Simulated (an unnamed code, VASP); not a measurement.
# Cross-check of CrO2 (1T-CrO2 bilayer, AA) between VASP and the unnamed code

Aim: how closely do two programs agree when they are given the same cell, functional and k mesh? Of the first pair: The structure shown is the start of the unnamed-code relaxation below; VASP solves that cell, so the two are compared at the walk's first step.

Calculated with the unnamed code; plane waves, with VASP 6.6.1 beside it; PBE with D3(BJ).

## (1) Starting point

The cell holds 6 atoms: 4 O and 2 Cr. Cell: a = 2.784 Å, b = 2.784 Å, c = 45.381 Å, α = 90.0°, β = 90.0°, γ = 120.0°. Vacuum lies along c.

## (2) the unnamed code: relaxation, PBE with D3(BJ)

The unnamed code runs on its default PAW (the set named soft_2) files.

The two programs are compared at the cell with which this relaxation starts, whose forces are those of its first step.

Contents of input.yaml:

```yaml
crystal:
  lattice:
    - [2.783753, 0.0, 0.0]
    - [-1.3918765, 2.4108008159, 0.0]
    - [0.0, 0.0, 45.3814341717]
  atoms:
    - { symbol: O, position: [0.6666666667, 0.3333333333, 0.4208769588] }
    - { symbol: Cr, position: [0.0, 0.0, 0.4444627833], spin: 3.0 }
    - { symbol: O, position: [0.3333333333, 0.6666666667, 0.4680486079] }
    - { symbol: O, position: [0.6666666667, 0.3333333333, 0.5319513921] }
    - { symbol: Cr, position: [0.0, 0.0, 0.5555372167], spin: 3.0 }
    - { symbol: O, position: [0.3333333333, 0.6666666667, 0.5791230412] }
  periodic: [true, true, false]
magnetization:
  spin_polarized: true
kpoints:
  mp_grid: { grid: [12, 12, 1] }
hamiltonian:
  xc: pbe
  dispersion: d3bj
scf:
  occupations: { method: fermi_dirac, width: 0.05 }
  convergence: { dr2_threshold: 1.0e-09 }
relax:
  f_tol: 0.004
  max_steps: 90
  cell: {}
output:
  write_potential: true
  write_density: true
  volumetric_format: npy
```

Run with:

```console
$ dft run input.yaml --threads 4 --pin off --max-ram 6144MiB --backend cpu --events-out ev --progress --plain --runs-dir out
```

Numbers of over 12 decimals in the logs are rounded to 6 here.

The log of the run:

```text
Warning: relax.cell: scf.convergence.dr2_threshold = 1e-9 eV is looser than the 2.03250875679e-10 eV advised for a relaxation that steers and ends on the stress (1e-10 eV for each atom of the cell: 6, times the square of relax.cell.stress_2d_tol = 0.05 N/m over 17.2 Å (the atoms' height at the walk's start and 5 Å past either face), 2.910e-2 GPa, over a crystal's default 0.05). What an SCF threshold leaves in a stress goes as its square root, and in the free energy as the threshold itself, and one threshold admits the most on a small cell: [figures from the program's tests cut] Set scf.convergence.dr2_threshold to 2.03250875679e-10 eV or tighter. [rest of the remark cut]
Engine: dft, x86_64-unknown-linux-gnu
Pseudopotentials: kind: paw
Pseudopotential: O, paw, valence charge 6, recommended cutoff 420 eV (normal), O.paw
Pseudopotential: Cr, paw, valence charge 14, recommended cutoff 420 eV (normal), Cr.paw
Functional definition: PBE
  parameter kappa = 0.804
  parameter beta = 0.066725
  exchange = pbe_x(kappa = kappa, mu = beta*pi^2/3)
  correlation = pbe_c(beta = beta)
Crystal: 6 atoms, lattice volume = 304.558 Å³
Basis set: ecut = 420 eV, 6007 PW (Γ), exchange–correlation on 40×40×640 points (8 copies of the dense FFT grid, shifted against one another)
Bands: 35, of which v1, the nominal top of the filled ones, is band 26 counted from 1 (25 counted from 0)
Symmetry: 12 space group operations
Space group: P-3m1 (ITA 164), of the structure as read, at distance tolerance 6.7e-5 Å
Magnetic group: BNS 164.85 (UNI 1315), of the structure as read, at distance tolerance 6.7e-5 Å
k-points: 19 of 144
Non-local potential: O, projectors of the file, l = 0: 2, l = 1: 2, l = 2: 1
Non-local potential: Cr, projectors of the file, l = 0: 3, l = 1: 2, l = 2: 3, l = 3: 1
PAW form: soft (Blöchl's): semilocal exchange-correlation on the pseudo side does not see the compensation charge
PAW one-centre angular grid: O, 110 points (default); XC on 64 Gauss nodes
PAW one-centre angular grid: Cr, 590 points (default); XC on 64 Gauss nodes
Initial density: superposition of atomic densities (neutral atoms: chi_scale 0, normalization atom)
Starting moments: Σ|m| = 6 μB on 2 of 6 sites
Initial wavefunctions: pseudopotential atomic-orbital guess
Functional: x = pbe(κ = 0.804, μ = 0.219515), c = pbe(β = 0.066725)
SCF iter   1: F=—  HF=-9035.615531 eV  |F-HF|=—  |Δ(HF+E_count)|=         —  Δρ=7.64e-2 (↑7.64e-2 ↓5.36e-2)  dr2=5.23e1  dr2_m=1.10e0  M=4.000 μB ∫|m|=4.256 μB  β_m=0.30  ethr=3.10e-3  ⟨swp⟩=13.2  Hψ=9114  notcnv=0  defer=4
Mixer restart at iter 1: flushing history
preconditioner: auto → LDOS  [metal: Δε(μ)=0.013 eV  Ē_g=12.519 eV  σ=0.050 eV  W_gap=0.06  n_scr=28 (ndim 8)  ℏωp=12.8 eV  f_vac=0.771  D(μ)=5.01/eV (n_scr^D=24)]
spin=Collinear: LDOS preconditioning applied to the charge; magnetization (m = ρ↑ − ρ↓) channel mixes plain (no charge-response kernel on spin).
SCF iter   2: F=—  HF=-9029.663095 eV  |F-HF|=—  |Δ(HF+E_count)|=    5.95e0  Δρ=4.87e-2 (↑4.87e-2 ↓3.79e-2)  dr2=2.47e1  dr2_m=3.67e-1  M=4.000 μB ∫|m|=4.318 μB  β_m=0.58  ethr=3.10e-3  ⟨swp⟩=4.4  Hψ=3923  notcnv=0  defer=54
SCF iter   3: F=—  HF=-9026.123045 eV  |F-HF|=—  |Δ(HF+E_count)|=    3.54e0  Δρ=7.32e-3 (↑7.32e-3 ↓6.29e-3)  dr2=1.56e-1  dr2_m=2.04e-2  M=4.000 μB ∫|m|=4.322 μB  β_m=0.66  ethr=3.10e-3  ⟨swp⟩=4.6  Hψ=3919  notcnv=0  defer=54
SCF iter   4: F=—  HF=-9026.211065 eV  |F-HF|=—  |Δ(HF+E_count)|=         —  Δρ=3.16e-3 (↑3.16e-3 ↓2.43e-3)  dr2=7.94e-2  dr2_m=3.57e-3  M=4.000 μB ∫|m|=4.228 μB  β_m=0.66  ethr=3.00e-4  ⟨swp⟩=3.9  Hψ=3872  notcnv=0  defer=38
SCF iter   5: F=—  HF=-9026.222871 eV  |F-HF|=—  |Δ(HF+E_count)|=   1.18e-2  Δρ=5.93e-4 (↑5.93e-4 ↓4.40e-4)  dr2=4.97e-4  dr2_m=4.80e-4  M=4.000 μB ∫|m|=4.226 μB  β_m=0.67  ethr=1.53e-4  ⟨swp⟩=3.6  Hψ=3175  notcnv=0  defer=38
SCF iter   6: F=—  HF=-9026.224853 eV  |F-HF|=—  |Δ(HF+E_count)|=   1.98e-3  Δρ=3.03e-4 (↑3.03e-4 ↓2.76e-4)  dr2=3.65e-4  dr2_m=1.44e-4  M=4.000 μB ∫|m|=4.216 μB  β_m=0.78  ethr=9.56e-7  ⟨swp⟩=4.0  Hψ=3612  notcnv=0  defer=38
SCF iter   7: F=—  HF=-9026.225216 eV  |F-HF|=—  |Δ(HF+E_count)|=   3.63e-4  Δρ=8.57e-5 (↑5.54e-5 ↓8.57e-5)  dr2=1.64e-5  dr2_m=1.07e-5  M=4.000 μB ∫|m|=4.210 μB  β_m=0.86  ethr=7.02e-7  ⟨swp⟩=3.2  Hψ=2810  notcnv=0  defer=38
[...]
relax step  10: F+E_penalty+E_count = -9026.61248786 eV  Δ(F+E_penalty+E_count) = -1.748e-3 eV  max|allowed force component| = 1.818e-4 eV/Å  Δτ_max = 0.0000 Å  P = +0.018 N/m  Ω = 326.304 Å³  fix = [c, alpha, beta]  reactions: c +0.000 N/m  stress off target by 1.81e-2 N/m on what of the cell is left free  SCF on the basis re-selected at this cell (its energy is not comparable with the rows above)  (5 SCF iters)
basis re-selected at this cell: Δ(F+E_penalty+E_count) = -1.748e-3 eV, ΔP = +0.018 N/m vs the last step (what re-selecting the basis moved, of the pressure what is left beyond the Pulay correction that the steps carried, after the strain that the cell walked since its last selection, with what the two solves' SCF thresholds leave and, on support functions, any second-order correction that the steps lacked; it is no m [...]
WARN: The output density's exchange-correlation potential varies sharply where the density is thin. Do not read a vacuum level from v_tot or v_xc, or from such a field of the output density. On a cell that repeats whose density bears no net charge and no dipole along the vacuum's axis use v_es (v_loc + v_h of the components); under efield.dipole_correction with no amplitude use v_es + v_field, which holds any externa [...]
an SCF from antiferromagnetic starting moments (0.00, -3.00, 0.00, 0.00, 3.00, 0.00 Bohr magnetons, atom by atom) was not made, so that it is not known whether that order lies lower: the deck asks for what bars it, or types moments that do (magnetization.spin_polarized, in the input reference, names some of the keys), or the run goes by scf.lower_state_search: light, the default, which as a rule tries one only behind [...]
SCF converged after 5 iterations
an eigenvalue changed by more than its tolerance at an iteration that met the thresholds in force, so the SCF went on 1 time: the last check found none over its tolerance
Magnetization: 4.0000 μB (28.0000 up, 24.0000 down)
Absolute magnetization: 4.4684 μB (∫|ρ↑−ρ↓|, with the PAW one-centre terms)
Spin contamination: 0.0897 ħ² per cell (⟨S²⟩ above its minimum at these occupations)
Per-site moments (μB) at R_I (Å): [(-0.047956, 0.790840), (1.735212, 0.790479), (-0.051647, 0.790479), (-0.051647, 0.790479), (1.735212, 0.790479), (-0.047956, 0.790840)]
Free energy (F): -9026.612488 eV
Harris-Foulkes:  -9026.612488 eV  (|F-HF|=6.90e-9)
Internal energy: -9026.584475 eV  (E = F + TS)
E sigma→0 (E₀):  -9026.598481 eV
Entropy (-TS):   -0.028013 eV (-4.669 meV/atom)
Fermi energy:    -7.011270 eV
--- Per-component energies (eV) ---
  E_band       = -1422.883985
  E_kinetic    = 1376.648799
  E_local      = -297705.991191  (includes V_loc(G=0)·N_el)
  E_nonlocal   = 346.788226
  E_hartree    = 147950.161710
  E_xc         = -571.707397
  E_vxc        = -729.168467  (∫ρ·V_xc dr)
  E_paw        = -3017.055751  (= ΣΔE_a)
  E_vpaw       = -611.496746  (= ΣTr[D̂ρ^β])
  E_aug_tail   = 0.010781  (compensation charges beyond the density's cutoff)
  E_ewald      = 142595.344030
  E_disp       = -0.783681  (pairwise vdW)
  E_smearing   = -0.028013  (= −TS)
  E_closure    = 0.000000  (closes the sum)
  Σ components = -9026.612488   (vs F -9026.612488, Δ=0.00e0)
--- Forces (eV/Å), atoms counted from 1 ---
  atom   1  O      0.00000000     0.00000000    -0.00018176
  atom   2  Cr    -0.00000000    -0.00000000     0.00015837
  atom   3  O     -0.00000000    -0.00000000    -0.00005138
  atom   4  O      0.00000000     0.00000000     0.00005138
  atom   5  Cr    -0.00000000     0.00000000    -0.00015837
  atom   6  O     -0.00000000    -0.00000000     0.00018176
  max |Σ_I F_I| component: 2.76e-17 eV/Å
--- 2D stress c σ (N/m, compression-positive) ---
        0.018144      -0.000000      -0.000000
        0.000000       0.018144      -0.000000
       -0.000000      -0.000000       0.000000
  P = ½ c Tr σ = 0.0181 N/m
--- Band table (eV; the first three rows and the last of 38) ---
  k-point 0 ↑: bands = [... 22 lower, -8.6681, -8.6681, -8.3200, -8.3200, -8.3151, -8.3151, -6.3440, -6.2269, ... 5 higher]
  k-point 1 ↑: bands = [... 22 lower, -9.1227, -8.6431, -7.9786, -7.9367, -7.8925, -7.8852, -6.3509, -6.2233, ... 5 higher]
  k-point 2 ↑: bands = [... 22 lower, -8.8435, -8.4956, -7.7201, -7.6310, -7.4542, -7.4471, -6.4130, -6.2796, ... 5 higher]
  k-point 18 ↓: bands = [... 22 lower, -10.0626, -9.8949, -5.7380, -5.6859, -4.7528, -4.7528, -4.7415, -4.7415, ... 5 higher]
  the weakly bound empty levels are not read free of the cell's end (no_gap_told)
--- Relaxed structure (8 steps of the walk, 8 accepted, 2 SCFs on fresh bases) ---
  F+E_penalty+E_count = -9026.61248786 eV   max|allowed force component| = 1.818e-4 eV/Å   (the final SCF, on the basis selected at the relaxed cell)
  cell:  # Å, volume = 326.3039 Å³
    - [2.881421, 0.0, 0]
    - [-1.440710, 2.495384, 0]
    - [0, 0, 45.3814341717]
  atoms:
    - { symbol: O, position: [0.666667, 0.333333, 0.428986] }
    - { symbol: Cr, position: [1.9232259263864824e-18, 3.846451852772962e-18, 0.449984] }
    - { symbol: O, position: [0.333333, 0.666667, 0.470944] }
    - { symbol: O, position: [0.666667, 0.333333, 0.529056] }
    - { symbol: Cr, position: [-1.923225926386486e-18, -3.846451852772963e-18, 0.550016] }
    - { symbol: O, position: [0.333333, 0.666667, 0.571014] }
```

It took 39 s on 4 threads of Intel Xeon 6975P-C (Granite Rapids), shared host; peak memory 0.99 GiB.

(Part 1 of 2 ends here.)

[Lines on the potential files, build, host, timing and source positions are cut from VASP's logs without a mark.]

[Logs are printed without paths, hosts, clocks, repeated set-up lines and the standing remarks that a program may print on its own settings, such as how far it seeks lower states.]

[Hosts, paths, dates, database ids (printed as entryN), source tags and the programs' standing remarks are cut or masked in the printed files.]

[VASP runs that did not converge can be left out without a line of their own.]
